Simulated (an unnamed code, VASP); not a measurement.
# NaHgH2: VASP beside the unnamed code

```
Na Hg H
1.0
     3.60624    0.00000    0.00000
     0.00000    3.60624    0.00000
     0.00000    0.00000    5.10000
Na Hg H
1 1 2
Direct
  0.00000 0.00000 0.00000
  0.50000 0.50000 0.50000
  0.00000 0.00000 0.50000
  0.50000 0.50000 0.00000
```

Alike in both runs: task relaxation of cell and atoms; functional PBE; k mesh 6 × 6 × 4; occupations gaussian, width 0.1 eV; no spin polarisation.

|  | VASP | unnamed code |
| --- | --- | --- |
| version | VASP 6.6.1 | unnamed code |
| potentials or method | VASP PAW PBE potentials, release 64 (Na_pv, Hg, H) | scalar-relativistic, plane waves, PAW |
| plane-wave cutoff (eV) | 600 | 420 |
| valence electrons in the cell | 21 | 31 |

The unnamed code gave:

| Item | Value |
| --- | --- |
| gap on the k mesh at the Fermi level, each at its own relaxed structure (eV) | none |
| relaxed volume (Å³/atom) | 13.91 |
| relaxed cell length with the largest relative difference (Å) | 4.436 |
| energy change over the relaxation (meV/atom) | -63 |

Question: What did VASP give for the same quantities?

Answer: gap on the k mesh at the Fermi level, each at its own relaxed structure (eV): none; relaxed volume (Å³/atom): 13.89; relaxed cell length with the largest relative difference (Å): 4.442; energy change over the relaxation (meV/atom): -62.

A gap of «none» marks a metal or a gap that the smearing closes. The two sets of potentials don't hold the same shells in valence.

Caveats: the volume moved by over 15 % (VASP). The runs have no spin-orbit coupling, so splittings on Hg are missing.

How long it took:

- unnamed code: 13 s of wall time on 1 thread of an AMD EPYC 7R43 (Zen 3), started by `dft run input.yaml --threads 1 --pin off --max-ram 2048MiB --backend cpu --events-out ev --progress --plain --runs-dir out`.

Each time is that of a single run on a host shared with other jobs, which can slow it. The unnamed code's time covers its whole relaxation, of 6 steps. The unnamed code was a development build. These times show the scale of the cost.
